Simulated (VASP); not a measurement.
# ZrSeS in VASP: single point with PBE+D3(BJ)

Aim: the single point of ZrSeS with PBE+D3(BJ).

Program: VASP 6.6.1. These are calculated values, not measurements. Logs are shortened: lines on timing, memory, paths and dates and some standing lists are left out, and cuts for length are marked.

## (1) The slab as given

The cell holds a slab with vacuum, 6 atoms: a = 3.603 Å, b = 3.603 Å, c = 24.025 Å, α = 90.00°, β = 90.00°, γ = 120.00°.

The cell was built by a generator and needn't be a form met in nature.

## (2) Single point, PBE+D3(BJ)

Input file INCAR:

```
SYSTEM = ZrSeS
  PREC = Accurate
  ENCUT = 520
  EDIFF = 1E-6
  ISMEAR = 0
  SIGMA = 0.05
  LREAL = .FALSE.
  LASPH = .TRUE.
  NELM = 100
  ALGO = Fast
  ISIF = 2
  LWAVE = .FALSE.
  LCHARG = .FALSE.
  LDIPOL = .TRUE.
  IDIPOL = 3
  DIPOL = 0.5 0.5 0.387
  GGA = PE
  IVDW = 12
  NBANDS = 33
```

Input file KPOINTS:

```
Automatic mesh
0
G
  9 9 1
  0 0 0
```

Input file POSCAR:

```
ZrSeS
1.0
    3.6033653361      0.0000000000      0.0000000000
   -1.8016826680      3.1206059202      0.0000000000
    0.0000000000      0.0000000000     24.0249964685
Zr S Se
2 2 2
Direct
    0.0000000000      0.0000000000      0.2603795967
    0.0000000000      0.3333333333      0.5145733741
    0.3333333333      0.6666666667      0.3229112641
    0.3333333333      1.0000000000      0.4520388082
    0.3333333333      0.6666666667      0.1873049183
    0.3333333333      1.0000000000      0.5876497627
```

Potentials or basis: VASP PAW PBE potentials, release 64 (Zr_sv, S, Se).

The run is started by

```bash
> cat potpaw_PBE.64/Zr_sv/POTCAR potpaw_PBE.64/S/POTCAR potpaw_PBE.64/Se/POTCAR > POTCAR
> mpirun -np 1 vasp_std > vasp.out
```

OUTCAR:

```text
SYSTEM = ZrSeS
   PREC = Accurate
   ENCUT = 520
   EDIFF = 1E-6
   ISMEAR = 0
   LREAL = .FALSE.
   LASPH = .TRUE.
   NELM = 100
   ISIF = 2
   GGA = PE
   IVDW = 12
 IVDW          = 12

 ion  position               nearest neighbor table
   1  0.000  0.000  0.260-   3 2.57   3 2.57   3 2.57   5 2.72   5 2.72   5 2.72
   2  0.000  0.333  0.515-   4 2.57   4 2.57   4 2.57   6 2.72   6 2.72   6 2.72
   3  0.333  0.667  0.323-   1 2.57   1 2.57   1 2.57
   4  0.333  0.000  0.452-   2 2.57   2 2.57   2 2.57
   5  0.333  0.667  0.187-   1 2.72   1 2.72   1 2.72
   6  0.333  0.000  0.588-   2 2.72   2 2.72   2 2.72

  LATTYP: Found a hexagonal cell.
 ALAT       =     3.6033653361
 C/A-ratio  =     6.6673773619

  Lattice vectors:

 A1 = (   3.6033653361,   0.0000000000,   0.0000000000)
 A2 = (  -1.8016826680,   3.1206059202,   0.0000000000)
 A3 = (   0.0000000000,   0.0000000000,  24.0249964685)

Analysis of symmetry for initial positions (statically):
=====================================================================
 Subroutine PRICEL returns:
 Original cell was already a primitive cell.

 Routine SETGRP: Setting up the symmetry group for a
 hexagonal supercell.

 Subroutine GETGRP returns: Found  2 space group operations
 (whereof  1 operations were pure point group operations)
 out of a pool of 24 trial point group operations.

The static configuration has the point symmetry C_1 .
 The point group associated with its full space group is C_2 .

Analysis of symmetry for dynamics (positions and initial velocities):
=====================================================================
 Subroutine PRICEL returns:
 Original cell was already a primitive cell.

 Routine SETGRP: Setting up the symmetry group for a
 hexagonal supercell.

 Subroutine GETGRP returns: Found  2 space group operations
 (whereof  1 operations were pure point group operations)
 out of a pool of 24 trial point group operations.

The dynamic configuration has the point symmetry C_1 .
 The point group associated with its full space group is C_2 .

 Subroutine INISYM returns: Found  2 space group operations
 (whereof  1 operations are pure point group operations),
 and found     1 'primitive' translations

----------------------------------------------------------------------------------------

                                     Primitive cell

  volume of cell :     270.1535

  direct lattice vectors                    reciprocal lattice vectors
     3.603365336  0.000000000  0.000000000     0.277518349  0.160225294  0.000000000
    -1.801682668  3.120605920  0.000000000     0.000000000  0.320450587  0.000000000
     0.000000000  0.000000000 24.024996468     0.000000000  0.000000000  0.041623315

  length of vectors
     3.603365336  3.603365336 24.024996468     0.320450587  0.320450587  0.041623315

  position of ions in fractional coordinates (direct lattice)
     0.000000000  0.000000000  0.260379597
     1.000000000  0.333333333  0.514573374
     0.333333333  0.666666667  0.322911264
     0.333333333  0.000000000  0.452038808
     0.333333333  0.666666667  0.187304918
     0.333333333  0.000000000  0.587649763

  ion indices of the primitive-cell ions
   primitive index   ion index
                 1           1
                 2           2
                 3           3
                 4           4
                 5           5
                 6           6

----------------------------------------------------------------------------------------

 KPOINTS: Automatic mesh

Automatic generation of k-mesh.
 Grid dimensions read from file:
 generate k-points for:    9    9    1

 Generating k-lattice:

  Cartesian coordinates                     Fractional coordinates (reciprocal lattice)
     0.030835372  0.017802810  0.000000000     0.111111111 -0.000000000  0.000000000
     0.000000000  0.035605621  0.000000000     0.000000000  0.111111111  0.000000000
     0.000000000  0.000000000  0.041623315     0.000000000  0.000000000  1.000000000

  Length of vectors
     0.035605621  0.035605621  0.041623315

  Shift w.r.t. Gamma in fractional coordinates (k-lattice)
     0.000000000  0.000000000  0.000000000

 Subroutine IBZKPT returns following result:
 ===========================================

 Found     25 irreducible k-points:

 Following reciprocal coordinates:
            Coordinates               Weight
  0.000000  0.000000  0.000000      1.000000
  0.111111  0.000000  0.000000      2.000000
  0.000000  0.111111  0.000000      4.000000
  0.222222  0.000000  0.000000      2.000000
  0.000000  0.222222  0.000000      4.000000
  0.333333 -0.000000  0.000000      2.000000
[... 16 lines left out ...]
 -0.222222 -0.444444  0.000000      4.000000
  0.444444  0.333333  0.000000      4.000000
   k-points           NKPTS =     25   k-points in BZ     NKDIM =     25   number of bands    NBANDS=     33
   number of dos      NEDOS =    301   number of ions     NIONS =      6
   total plane-waves  NPLWV = 141120
   dimension x,y,z NGX =    28 NGY =   28 NGZ =  180
   dimension x,y,z NGXF=    56 NGYF=   56 NGZF=  360
   ions per type =               2   2   2
   NGX,Y,Z   is equivalent  to a cutoff of  12.92, 12.92, 12.46 a.u.
   NGXF,Y,Z  is equivalent  to a cutoff of  25.84, 25.84, 24.91 a.u.
 SYSTEM =  ZrSeS
   PREC   = accura    normal or accurate (medium, high low for compatibility)
   ISTART =      0    job   : 0-new  1-cont  2-samecut
   ICHARG =      2    charge: 1-file 2-atom 10-const
   ISPIN  =      1    spin polarized calculation?
   LNONCOLLINEAR =      F non collinear calculations
   LSORBIT =      F    spin-orbit coupling
   LASPH  =      T    aspherical Exc in radial PAW
   ENCUT  =  520.0 eV  38.22 Ry    6.18 a.u.   6.70  6.70 44.67*2*pi/ulx,y,z
   NELM   =    100;   NELMIN=  2; NELMDL= -5     # of ELM steps
   EDIFF  = 0.1E-05   stopping-criterion for ELM
   LREAL  =      F    real-space projection
   EDIFFG = 0.1E-04   stopping-criterion for IOM
   NSW    =      0    number of steps for IOM
   IBRION =     -1    ionic relax: 0-MD 1-quasi-New 2-CG
   NFREE  =      0    steps in history (QN), initial steepest desc. (CG)
   ISIF   =      2    stress and relaxation
   ISYM   =      2    0-nonsym 1-usesym 2-fastsym
   POTIM  = 0.5000    time-step for ionic-motion
   TEBEG  =    0.0;   TEEND  =   0.0 temperature during run
   PSTRESS=    0.0 pullay stress
   NELECT =      48.0000    total number of electrons
   NUPDOWN=      -1.0000    fix difference up-down
   EMIN   =  10.00;   EMAX   =-10.00  energy-range for DOS
   EFERMI =   0.00;   METHOD = LEGACY
   ISMEAR =     0;   SIGMA  =   0.05  broadening in eV -4-tet -1-fermi 0-gaus
   EFERMI_NEDOS =   21; number of points for ismear=-14 and -15
   IALGO  =     68    algorithm
   IMIX   =      4    mixing-type and parameters
     AMIX     =   0.40;   BMIX     =  1.00
     AMIX_MAG =   1.60;   BMIX_MAG =  1.00
  volume/ion in A,a.u.               =      45.03       303.85
  Fermi-wavevector in a.u.,A,eV,Ry     =   0.920347  1.739204 11.524666  0.847039
  Thomas-Fermi vector in A             =   2.045643
   LORBIT       =      0    0 simple, 1 ext, 2 COOP (PROOUT), +10 PAW based schemes
   GGA     = PE    functional components
   LHFCALC =     F    Hartree Fock is set to
   AEXX    =    0.0000 exact exchange contribution
   IVDW    =    12    specifies the selected vdW correction
   LEPSILON=     F    determine dielectric tensor
   LRPA    =     F    only Hartree local field effects (RPA)
 non-spin polarized calculation
 RMM-DIIS sequential band-by-band and
 Gauss-broadening in eV      SIGMA  =   0.05
  energy-cutoff  :      520.00
  volume of cell :      270.15
 maximum number of plane-waves:      7313
   NGX = 13   NGY = 13   NGZ = 89

 dipolmoment           0.000000      0.000000     -0.000385 electrons x Angstroem

 number of electron      48.0000002 magnetization

 dipolmoment           0.000000      0.000000      0.000175 electrons x Angstroem

 Free energy of the ion-electron system (eV)
  ---------------------------------------------------
  ext. energy  EPLUGINS =         0.00000000
  ---------------------------------------------------
  free energy    TOTEN  =       -40.00535215 eV

  energy without entropy =      -40.00535215  energy(sigma->0) =      -40.00535215

 E-fermi :  -0.4254     XC(G=0):  -5.4951

 val. band max:       -0.7204304874   @ k =   0.1111   0.1111   0.0000
 cond. band min:      -0.0680134926   @ k =   0.4444   0.0000   0.0000
 fundamental gap:      0.6524169948
 Fermi energy:        -0.4254443133

 k-point     1 :       0.0000    0.0000    0.0000
  band No.  band energies     occupation
      1     -49.4643      2.00000
      2     -49.4574      2.00000
      3     -27.4836      2.00000
      4     -27.4769      2.00000
      5     -27.4155      2.00000
      6     -27.4096      2.00000
[... 25 lines left out ...]
     32       3.0140      0.00000
     33       3.6450      0.00000

 k-point     2 :       0.1111    0.0000    0.0000
  band No.  band energies     occupation
      1     -49.4616      2.00000
      2     -49.4546      2.00000
      3     -27.4759      2.00000
      4     -27.4692      2.00000
      5     -27.4484      2.00000
      6     -27.4413      2.00000
[... 25 lines left out ...]
     32       3.1038      0.00000
     33       3.2236      0.00000
[... 754 lines left out ...]
     32       4.1207      0.00000
     33       4.5550      0.00000

 k-point    24 :       0.4444    0.3333    0.0000
  band No.  band energies     occupation
      1     -49.4390      2.00000
      2     -49.4321      2.00000
      3     -27.6681      2.00000
      4     -27.6556      2.00000
      5     -27.5430      2.00000
      6     -27.5414      2.00000
[... 25 lines left out ...]
     32       4.1778      0.00000
     33       4.5247      0.00000

 [... further k-points ...]

------------------------ aborting loop because EDIFF is reached ----------------------------------------

 vacuum level on the upper side and lower side of the slab       (xc-potential included)        -0.239        -0.245

 Edisp (eV)   -1.87947

 E8    (eV) :    -0.8431

  FORCE on cell =-STRESS in cart. coord.  units (eV):
  Direction    XX          YY          ZZ          XY          YZ          ZX
  --------------------------------------------------------------------------------------
  -------------------------------------------------------------------------------------
  Total      -0.24779    -0.20005     0.02931    -0.04134     0.04705    -0.02716
  in kB      -1.46954    -1.18644     0.17382    -0.24517     0.27902    -0.16110
  external pressure =       -0.83 kB  Pullay stress =        0.00 kB

 VOLUME and BASIS-vectors are now :
 -----------------------------------------------------------------------------
  energy-cutoff  :      520.00
  volume of cell :      270.15
      direct lattice vectors                 reciprocal lattice vectors
     3.603365336  0.000000000  0.000000000     0.277518349  0.160225294  0.000000000
    -1.801682668  3.120605920  0.000000000     0.000000000  0.320450587  0.000000000
     0.000000000  0.000000000 24.024996468     0.000000000  0.000000000  0.041623315

 POSITION                                       TOTAL-FORCE (eV/Angst)
 -----------------------------------------------------------------------------------
      0.00000      0.00000      6.25562        -0.002274     -0.012583      0.006451
     -0.60056      1.04020     12.36262        -0.012034      0.004322     -0.006451
     -0.00000      2.08040      7.75794         0.042124     -0.058588      0.007494
      1.20112      0.00000     10.86023        -0.029676      0.065775     -0.007494
     -0.00000      2.08040      4.50000        -0.010846      0.020934     -0.016152
      1.20112      0.00000     14.11828         0.012707     -0.019860      0.016152
 -----------------------------------------------------------------------------------
    total drift:                               -0.000000     -0.000264      0.035356

  FREE ENERGIE OF THE ION-ELECTRON SYSTEM (eV)
  ---------------------------------------------------
  free  energy   TOTEN  =       -41.8848222903 eV

  energy  without entropy=      -41.8848222903  energy(sigma->0) =      -41.88482229

 vacuum level on the upper side and lower side of the slab         5.462         5.458
```

It took 13 min on 1 thread of Intel Xeon Platinum 8259CL at 2.50GHz (Skylake/Cascade Lake), shared host; peak memory 0.5 GiB.

Results:

```
Free energy                : -41.8848 eV
Largest force              : 0.073 eV/Å
Band gap on the k mesh     : 0.65 eV, indirect (least direct gap 0.92 eV)
Dispersion energy per atom : -0.313 eV
```

Forces in eV/Å, atoms in the order of the input:
```
Zr  -0.002 -0.013  0.006
Zr  -0.012  0.004 -0.006
S    0.042 -0.059  0.007
S   -0.030  0.066 -0.007
Se  -0.011  0.021 -0.016
Se   0.013 -0.020  0.016
```
